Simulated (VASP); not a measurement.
# Si (a cell with a defect): single point with PBEsol

Si (a cell with a defect):

```
CELL_PARAMETERS angstrom
0.00000 5.43000 5.43000
5.43000 0.00000 5.43000
5.43000 5.43000 0.00000
ATOMIC_POSITIONS crystal
Si 0.95910 0.07641 0.97812
Si 0.05277 0.21651 0.11962
Si 0.99963 0.00088 0.49996
Si 0.09336 0.16745 0.59695
Si 0.95998 0.56904 0.10683
Si 0.20865 0.55721 0.19636
Si 0.02742 0.49098 0.59858
Si 0.10648 0.65987 0.73847
Si 0.48645 0.02954 0.86405
Si 0.64899 0.00359 0.09138
Si 0.45610 0.98829 0.42331
Si 0.59272 0.19916 0.44408
Si 0.64228 0.37856 0.05571
Si 0.62463 0.67813 0.11918
Si 0.47578 0.47849 0.55000
Si 0.67942 0.58441 0.64719
Si 0.35553 0.79369 0.85172
```

The cell was built by a generator and needn't be a form met in nature.

* Program: VASP 6.6.1
* Task: single point
* Functional: PBEsol
* Potentials or basis: VASP PAW PBE potentials, release 64 (Si)
* Cutoff: 520 eV
* k mesh: 2 × 2 × 2
* Occupations: fermi-dirac, width 0.02 eV
* Spin: no spin polarisation

```
Pressure               : -2.3 GPa
Largest force          : 2.203 eV/Å
Band gap on the k mesh : none (metal or under the smearing width)
```

Forces on the atoms (eV/Å):
```
Si  -0.750  0.162 -0.013
Si  -0.753  1.144 -0.240
Si  -0.055 -1.661 -0.234
Si   0.106  0.836 -0.118
Si  -0.657  0.114  0.053
Si   0.545  1.385  0.501
Si  -0.253 -0.297  1.548
Si  -1.273  0.062  0.379
Si   0.367 -0.158 -0.249
Si  -1.316 -0.983  0.723
Si   1.508  1.343 -0.882
Si  -0.823  1.099 -0.377
Si   0.757 -1.098  0.043
Si   0.597 -0.419 -1.680
Si   1.284 -0.255  1.645
Si   0.392 -1.397 -1.416
Si   0.324  0.122  0.316
```

Stress tensor (GPa, compression positive):
```
-1.92 -0.87  1.59
-0.87 -4.21  0.65
 1.59  0.65 -0.70
```

Levels at points of the mesh, in eV from the Fermi level:
```csv
k point,band 30,band 31,band 32,band 33,band 34,band 35,band 36,band 37,band 38,band 39
"(0.00, 0.00, 0.00)",-0.78,-0.55,-0.51,-0.15,-0.08,0.10,0.26,0.43,0.59,0.79
"(0.50, 0.00, 0.00)",-1.21,-1.06,-0.89,-0.47,-0.38,-0.02,0.26,0.81,0.85,1.36
"(0.00, 0.50, 0.00)",-1.13,-0.99,-0.63,-0.34,-0.14,0.10,0.43,0.66,0.95,1.27
"(0.00, 0.00, 0.50)",-1.30,-1.14,-1.04,-0.69,-0.27,0.36,0.47,0.58,0.93,1.13
"(0.50, 0.50, 0.50)",-1.20,-0.99,-0.66,-0.60,-0.04,0.34,0.74,0.80,0.89,1.10
"(0.50, 0.50, 0.00)",-1.38,-0.97,-0.53,-0.40,0.00,0.03,0.33,1.07,1.31,1.50
"(0.00, 0.50, 0.50)",-1.34,-1.04,-0.91,-0.32,-0.02,0.12,0.55,0.91,0.96,1.12
"(0.50, 0.00, 0.50)",-1.30,-1.17,-0.83,-0.41,-0.30,0.06,0.54,0.79,1.12,1.31
```

It took 2.5 min on 1 thread of Intel(R) Xeon(R) Platinum 8488C (Sapphire Rapids), on a shared host, peak memory 0.45 GiB.

Caveat: the k mesh is coarse (spacing up to 0.50 Å⁻¹), so the values aren't converged; the PAW data sets were made with another functional, which shifts forces and pressure a little.
